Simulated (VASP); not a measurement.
Input for VASP

File POSCAR:
```
BaSe
1
    0.0000000000     3.3000000000     3.3000000000
    3.3000000000     0.0000000000     3.3000000000
    3.3000000000     3.3000000000     0.0000000000
Ba Se
1 1
Direct
  0.0000000000   0.0000000000   0.0000000000
  0.5000000000   0.5000000000   0.5000000000
```

INCAR:
```
! general
SYSTEM   =  BaSe
PREC     =  Accurate
ENCUT    =  400
LREAL    =  F
LASPH    =  T

! electronic loop
EDIFF    =  1E-6
NELM     =  100
ALGO     =  Normal
LMAXMIX  =  4

! smearing
ISMEAR   =  0
SIGMA    =  0.05

! functional
GGA      =  PE

! spin
ISPIN    =  2
MAGMOM   =  1.0 1.0

! ions
ISIF     =  2

! output
LWAVE    =  F
LCHARG   =  F
```

**KPOINTS**
```
Automatic mesh
0
Gamma
5 5 5
0 0 0
```

POTCAR, in this order: Ba_sv Se (PBE.64 set). Program: vasp_std.

**Question.** Translate this PBE calculation to Quantum ESPRESSO's pw.x.

**Answer.** One equivalent input (not run):
```
&CONTROL
  calculation = 'scf'
  pseudo_dir = './pseudo'
  outdir = './out'
  tprnfor = .true.
  tstress = .true.
/
&SYSTEM
  ibrav = 0
  nat = 2
  ntyp = 2
  ecutwfc = 86
  occupations = 'smearing'
  smearing = 'gaussian'
  degauss = 0.003675
  input_dft = 'pbe'
  nspin = 2
  starting_magnetization(1) = 0.1
  starting_magnetization(2) = 0.1
/
&ELECTRONS
  conv_thr = 7.3e-08
  electron_maxstep = 100
/
ATOMIC_SPECIES
  Ba 137.327 Ba.upf
  Se 78.971 Se.upf
CELL_PARAMETERS angstrom
     0.0000000    3.3000000    3.3000000
     3.3000000    0.0000000    3.3000000
     3.3000000    3.3000000    0.0000000
ATOMIC_POSITIONS crystal
  Ba   0.0000000  0.0000000  0.0000000
  Se   0.5000000  0.5000000  0.5000000
K_POINTS automatic
  5 5 5 0 0 0
```
What does not carry over: the potentials are each code's own (VASP's PAW set, PseudoDojo norm-conserving files in pw.x), so ENCUT and ecutwfc are chosen apart and not converted; conv_thr bounds pw.x's estimated SCF error, while EDIFF bounds the energy change between steps; starting_magnetization is a fraction of the valence charge and MAGMOM a moment in μB, so they match only roughly.

The compound is BaSe in the rock salt structure. The cell was not relaxed at this level.
